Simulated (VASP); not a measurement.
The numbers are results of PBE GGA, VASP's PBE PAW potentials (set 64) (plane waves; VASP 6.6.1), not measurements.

A VASP calculation is set up with these files.

**KPOINTS**
```
K-points
0
gamma
 13 13 13
0 0 0
```

### POSCAR
```
Cr
1
    2.7867379607    -0.0000000000     0.0000000000
   -0.0000000000     2.7867379607     0.0000000000
   -0.0000000000    -0.0000000000     2.7867379607
Cr
2
Direct
  0.0000000000   0.0000000000   0.0000000000
  0.5000000000   0.5000000000   0.5000000000
```

**INCAR**
```
! general
SYSTEM  = Cr
PREC    = Accurate
ENCUT   = 500   ! plane-wave cut-off (eV)
LREAL   = .False.   ! projection in real space or not
LASPH   = .True.   ! aspherical one-centre terms

! electronic loop
EDIFF   = 1E-6   ! SCF stop (eV)
NELM    = 100
ALGO    = Normal
LMAXMIX = 4   ! l cut-off of mixed one-centre charges

! smearing
ISMEAR  = 1   ! Methfessel-Paxton
SIGMA   = 0.1

! functional
GGA     = PE

! spin
ISPIN   = 2   ! spin-polarised
MAGMOM  = 1.0 -1.0

! ions
IBRION  = 2
NSW     = 40   ! most ionic steps
ISIF    = 3   ! ions, shape and volume
EDIFFG  = -0.02   ! ionic stop
PSTRESS = 200   ! kbar

! output
LWAVE   = .False.
LCHARG  = .False.
LORBIT  = 10
```

POTCAR, in this order: Cr_pv (PBE.64 set). Program: vasp_std.

Output

**OSZICAR**
```
       N       E                     dE             d eps       ncg     rms          rms(c)
DAV:   1     0.225733177186E+03    0.22573E+03   -0.14037E+04  5392   0.181E+03
DAV:   2    -0.140346992876E+02   -0.23977E+03   -0.23789E+03  5664   0.497E+02
DAV:   3    -0.218275822549E+02   -0.77929E+01   -0.77073E+01  6864   0.103E+02
DAV:   4    -0.219401672909E+02   -0.11259E+00   -0.11255E+00  6560   0.122E+01
DAV:   5    -0.219426924769E+02   -0.25252E-02   -0.25250E-02  7232   0.145E+00    0.201E+01
DAV:   6    -0.189814621079E+02    0.29612E+01   -0.16225E+01  5648   0.502E+01    0.378E+00
DAV:   7    -0.189668396543E+02    0.14622E-01   -0.23647E-01  5952   0.634E+00    0.257E+00
DAV:   8    -0.189593936616E+02    0.74460E-02   -0.13744E-02  7592   0.173E+00    0.111E+00
DAV:   9    -0.189499382491E+02    0.94554E-02   -0.68448E-03  6264   0.123E+00    0.199E-01
DAV:  10    -0.189502987290E+02   -0.36048E-03   -0.14099E-03  5736   0.453E-01    0.739E-02
DAV:  11    -0.189503055930E+02   -0.68641E-05   -0.14022E-04  8352   0.149E-01    0.530E-02
DAV:  12    -0.189503034983E+02    0.20948E-05   -0.83579E-05  7024   0.669E-02    0.222E-02
DAV:  13    -0.189503067849E+02   -0.32866E-05   -0.19800E-05  6272   0.304E-02    0.197E-02
DAV:  14    -0.189503001739E+02    0.66110E-05   -0.25897E-05  6552   0.449E-02    0.200E-02
DAV:  15    -0.189503193843E+02   -0.19210E-04   -0.33276E-04  7024   0.140E-01    0.180E-02
DAV:  16    -0.189503567116E+02   -0.37327E-04   -0.16808E-03  6960   0.311E-01    0.160E-02
DAV:  17    -0.189503916688E+02   -0.34957E-04   -0.17686E-03  6832   0.310E-01    0.161E-02
DAV:  18    -0.189502042985E+02    0.18737E-03   -0.30102E-02  7024   0.136E+00    0.272E-02
DAV:  19    -0.189505351528E+02   -0.33085E-03   -0.22427E-01  6992   0.354E+00    0.207E-02
DAV:  20    -0.189506620294E+02   -0.12688E-03   -0.10978E-03  5376   0.373E-01    0.316E-02
DAV:  21    -0.189507005062E+02   -0.38477E-04   -0.13009E-03  7136   0.301E-01    0.288E-02
DAV:  22    -0.189506957573E+02    0.47489E-05   -0.41280E-05  6696   0.666E-02    0.317E-02
DAV:  23    -0.189505971176E+02    0.98640E-04   -0.80937E-03  7008   0.715E-01    0.347E-02
DAV:  24    -0.189505338520E+02    0.63266E-04   -0.43751E-03  6848   0.510E-01    0.326E-02
DAV:  25    -0.189504263003E+02    0.10755E-03   -0.12002E-02  6864   0.836E-01    0.297E-02
DAV:  26    -0.189503979334E+02    0.28367E-04   -0.24365E-03  6736   0.357E-01    0.231E-02
DAV:  27    -0.189503968336E+02    0.10998E-05   -0.11190E-04  6352   0.900E-02    0.182E-02
DAV:  28    -0.189504157547E+02   -0.18921E-04   -0.55328E-04  6976   0.189E-01    0.205E-02
DAV:  29    -0.189504273978E+02   -0.11643E-04   -0.21295E-04  6816   0.111E-01    0.231E-02
DAV:  30    -0.189504153013E+02    0.12096E-04   -0.24757E-04  6992   0.136E-01    0.199E-02
DAV:  31    -0.189504166635E+02   -0.13622E-05   -0.32710E-06  3728   0.188E-02    0.202E-02
DAV:  32    -0.189504018230E+02    0.14841E-04   -0.28878E-04  6968   0.130E-01    0.252E-02
DAV:  33    -0.189503513302E+02    0.50493E-04   -0.31625E-03  6992   0.429E-01    0.294E-02
DAV:  34    -0.189503146384E+02    0.36692E-04   -0.17218E-03  6832   0.306E-01    0.295E-02
DAV:  35    -0.189503717323E+02   -0.57094E-04   -0.40164E-03  6992   0.506E-01    0.216E-02
DAV:  36    -0.189505083422E+02   -0.13661E-03   -0.37111E-02  7008   0.146E+00    0.169E-02
DAV:  37    -0.189506077898E+02   -0.99448E-04   -0.72773E-03  6752   0.642E-01    0.252E-02
DAV:  38    -0.189506309703E+02   -0.23180E-04   -0.22705E-04  6336   0.137E-01    0.354E-02
DAV:  39    -0.189506517880E+02   -0.20818E-04   -0.40007E-04  7008   0.147E-01    0.315E-02
DAV:  40    -0.189506496765E+02    0.21115E-05   -0.95247E-06  6072   0.370E-02    0.319E-02
DAV:  41    -0.189506427236E+02    0.69529E-05   -0.47633E-05  6960   0.536E-02    0.312E-02
DAV:  42    -0.189506819089E+02   -0.39185E-04   -0.14961E-03  7024   0.307E-01    0.282E-02
DAV:  43    -0.189506828418E+02   -0.93291E-06   -0.87389E-06  5376   0.344E-02
   1 F= -.16249165E+02 E0= -.16249109E+02  d E =-.162492E+02  mag=     0.0000
```

**OUTCAR**
```
------------------------ aborting loop because EDIFF is reached ----------------------------------------
  FORCE on cell =-STRESS in cart. coord.  units (eV):
  Direction    XX          YY          ZZ          XY          YZ          ZX
  --------------------------------------------------------------------------------------
  Total        2.6842210      2.6842210      2.6842210      0.0000000      0.0000000     -0.0000000
  in kB      198.7194860    198.7194860    198.7194860      0.0000000      0.0000000     -0.0000000
  external PRESSURE =      -1.2805140 kB  Pullay stress =     200.0000000 kB
  volume of cell :       21.64
      direct lattice vectors                 reciprocal lattice vectors
     2.786737961  0.000000000  0.000000000     0.358842494  0.000000000  0.000000000
     0.000000000  2.786737961  0.000000000     0.000000000  0.358842494  0.000000000
     0.000000000  0.000000000  2.786737961     0.000000000  0.000000000  0.358842494
 POSITION                                       TOTAL-FORCE (eV/Angst)
 -----------------------------------------------------------------------------------
      0.00000      0.00000      0.00000         0.000000      0.000000      0.000000
      1.39337      1.39337      1.39337        -0.000000     -0.000000     -0.000000
 -----------------------------------------------------------------------------------
    total drift:                                0.000000      0.000000      0.000000
  FREE ENERGIE OF THE ION-ELECTRON SYSTEM (eV)
  ---------------------------------------------------
  free  energy   TOTEN  =       -18.9506828418 eV

  energy  without entropy=      -18.9505131984  energy(sigma->0) =      -18.95062629
  enthalpy is  TOTEN    =       -16.2491651628 eV   P V=        2.7015176790

 total charge

# of ion       s       p       d       tot
------------------------------------------
    1        0.466   6.452   4.292  11.210
    2        0.466   6.452   4.292  11.210
--------------------------------------------------
tot          0.932  12.904   8.584  22.421

 magnetization (x)

# of ion       s       p       d       tot
------------------------------------------
    1        0.003   0.002   0.250   0.255
    2       -0.003  -0.002  -0.250  -0.255
--------------------------------------------------
tot          0.000   0.000   0.000   0.000

 reached required accuracy - stopping structural energy minimisation
```
(Selected blocks of OUTCAR.)

The compound is Cr in the bcc, AFM order structure. It was relaxed first under an external pressure of 20 GPa. The electronic loop met EDIFF on one small energy step, while the charge residual rms(c) had stalled at about 0.002 to 0.003 since step 12. The small site moments of ±0.255 μB are therefore not well converged.
